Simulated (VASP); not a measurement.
Here is the system:

```
CELL_PARAMETERS angstrom
      3.98972     0.00000     0.00000
      0.00000     3.98972     0.00000
      0.00000     0.00000     5.03190
ATOMIC_POSITIONS crystal
  Pb 0.50000 0.00000 0.76430
  Pb 0.00000 0.50000 0.23570
  O  0.50000 0.50000 0.00000
  O  0.00000 0.00000 0.00000
```

All values below come from PBEsol GGA, VASP's PBE PAW potentials (set 64) (plane waves; VASP 6.6.1). Run with 650 eV cut-off, 5×5×4 Γ-centred mesh, Gaussian smearing of 0.050 eV, potentials Pb_d O.

Without a dispersion term in the relaxation, distances and binding between the weakly bound layers, chains or molecules are unreliable, and so is what depends on them.

Problem. Give the elastic stiffness tensor with the ions relaxed (GPa, in the frame of the cell).

Solution. 
```json
[
 {"": "xx", "xx": "69.2", "yy": "66.7", "zz": "14.3", "yz": "0.0", "xz": "0.0", "xy": "0.0"},
 {"": "yy", "xx": "66.7", "yy": "69.2", "zz": "14.3", "yz": "0.0", "xz": "0.0", "xy": "0.0"},
 {"": "zz", "xx": "14.3", "yy": "14.3", "zz": "19.5", "yz": "0.0", "xz": "0.0", "xy": "0.0"},
 {"": "yz", "xx": "0.0", "yy": "0.0", "zz": "0.0", "yz": "15.1", "xz": "0.0", "xy": "0.0"},
 {"": "xz", "xx": "0.0", "yy": "0.0", "zz": "0.0", "yz": "0.0", "xz": "15.1", "xy": "0.0"},
 {"": "xy", "xx": "0.0", "yy": "0.0", "zz": "0.0", "yz": "0.0", "xz": "0.0", "xy": "58.5"}
]
```

Problem. Predict the Hill bulk modulus, Hill shear modulus, Young's modulus, Poisson's ratio.

Solution. 
The Hill bulk modulus is 289 kbar and the Hill shear modulus is 13.4 GPa. The Young's modulus is 348 kbar. The Poisson's ratio is 0.299.

The compound is PbO in the litharge structure. It was relaxed first.
